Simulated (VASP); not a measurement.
Level of theory: PBE GGA, VASP's PBE PAW potentials (set 64) (plane waves; VASP).

A VASP calculation is set up with these files.

**POSCAR**
```
InP
1
    0.0000000000     2.9184145072     2.9779739869
    2.9184145072     0.0000000000     2.9779739869
    2.9184145072     2.9184145072     0.0000000000
In P
1 1
Direct
  0.0000000000   0.0000000000   0.0000000000
  0.2500000000   0.2500000000   0.2500000000
```

**INCAR**
```
SYSTEM = InP
PREC = Accurate; ENCUT = 480; LREAL = .FALSE.
LASPH = .TRUE.
EDIFF = 1E-7; NELM = 100; ALGO = Normal
LMAXMIX = 4
ISMEAR = 0; SIGMA = 0.05
GGA = PE
ISIF = 2
LWAVE = .FALSE.; LCHARG = .FALSE.
```

### KPOINTS
```
Automatic mesh
0
Gamma
8 8 8
0 0 0
```

POTCAR, in this order: In_d P (PBE.64 set). Program: vasp_std.

The resulting files:

OSZICAR:
```
       N       E                     dE             d eps       ncg     rms          rms(c)
DAV:   1     0.110351405548E+03    0.11035E+03   -0.83069E+03  1539   0.145E+03
DAV:   2    -0.700696720070E+00   -0.11105E+03   -0.10803E+03  1599   0.320E+02
DAV:   3    -0.858780744610E+01   -0.78871E+01   -0.78131E+01  1974   0.902E+01
DAV:   4    -0.879405123336E+01   -0.20624E+00   -0.20608E+00  1769   0.163E+01
DAV:   5    -0.880552866446E+01   -0.11477E-01   -0.11477E-01  2305   0.339E+00    0.561E+00
DAV:   6    -0.841278820059E+01    0.39274E+00   -0.75321E-01  2199   0.157E+01    0.344E+00
DAV:   7    -0.838565593607E+01    0.27132E-01   -0.20594E-01  2086   0.393E+00    0.125E+00
DAV:   8    -0.838584704069E+01   -0.19110E-03   -0.17474E-02  1967   0.194E+00    0.374E-01
DAV:   9    -0.838655663282E+01   -0.70959E-03   -0.23847E-03  1938   0.765E-01    0.197E-01
DAV:  10    -0.838659538009E+01   -0.38747E-04   -0.21692E-04  1968   0.126E-01    0.137E-01
DAV:  11    -0.838664549110E+01   -0.50111E-04   -0.39835E-05  1774   0.488E-02    0.482E-02
DAV:  12    -0.838666037055E+01   -0.14879E-04   -0.46293E-05  1801   0.120E-01    0.221E-02
DAV:  13    -0.838666051002E+01   -0.13946E-06   -0.21755E-06  1932   0.155E-02    0.193E-02
DAV:  14    -0.838666068317E+01   -0.17316E-06   -0.86750E-07  1769   0.104E-02    0.669E-03
DAV:  15    -0.838666085835E+01   -0.17518E-06   -0.13173E-07  1388   0.296E-03    0.331E-03
DAV:  16    -0.838666084545E+01    0.12901E-07   -0.18882E-08   922   0.235E-03
   1 F= -.83866608E+01 E0= -.83866608E+01  d E =-.106420E-10
```

File OUTCAR:
```
------------------------ aborting loop because EDIFF is reached ----------------------------------------
  FORCE on cell =-STRESS in cart. coord.  units (eV):
  Direction    XX          YY          ZZ          XY          YZ          ZX
  --------------------------------------------------------------------------------------
  Total        0.9480325      0.9480325      0.6805997      0.0000000      0.0000000      0.0000000
  in kB       29.9425622     29.9425622     21.4959932      0.0000000      0.0000000      0.0000000
  external PRESSURE =      27.1270392 kB  Pullay stress =       0.0000000 kB
  volume of cell :       50.73
      direct lattice vectors                 reciprocal lattice vectors
     0.000000000  2.918414507  2.977973987    -0.171325903  0.171325903  0.167899385
     2.918414507  0.000000000  2.977973987     0.171325903 -0.171325903  0.167899385
     2.918414507  2.918414507  0.000000000     0.171325903  0.171325903 -0.167899385
  FREE ENERGIE OF THE ION-ELECTRON SYSTEM (eV)
  ---------------------------------------------------
  free  energy   TOTEN  =        -8.3866608454 eV

  energy  without entropy=       -8.3866608454  energy(sigma->0) =       -8.38666085
```
(Selected blocks of OUTCAR.)

The compound is InP in the zinc blende structure. This cell was strained or had an atom moved on purpose.
